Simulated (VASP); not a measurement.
OSZICAR of a VASP run on NbC:

### OSZICAR
```
       N       E                     dE             d eps       ncg     rms          rms(c)
DAV:   1    -0.121581779007E+03   -0.12158E+03   -0.30915E-04  2748   0.973E-02    0.304E-02
DAV:   2    -0.121582103639E+03   -0.32463E-03   -0.27806E-03  2836   0.266E-01    0.786E-02
DAV:   3    -0.121581717379E+03    0.38626E-03   -0.19771E-03  2844   0.218E-01    0.170E-02
DAV:   4    -0.121581707828E+03    0.95509E-05   -0.11361E-04  2468   0.485E-02    0.277E-03
DAV:   5    -0.121581708131E+03   -0.30303E-06   -0.73855E-06  2044   0.116E-02
   1 F= -.12158171E+03 E0= -.12158041E+03  d E =-.390675E-02
```

**Question.** Which electronic solver shows in the log?

**Answer.** It is blocked Davidson (ALGO = Normal, or the opening steps of other solvers). The INCAR had ALGO = Normal.

**Question.** Can the final energy be trusted as converged?

**Answer.** Self-consistency was reached. It stopped with EDIFF = 1E-6, NELM = 100 (PBE GGA, plane waves, VASP's PBE PAW potentials (set 64)).

The cell is a thin slab with vacuum, built from NbC (rock salt): (100) face.
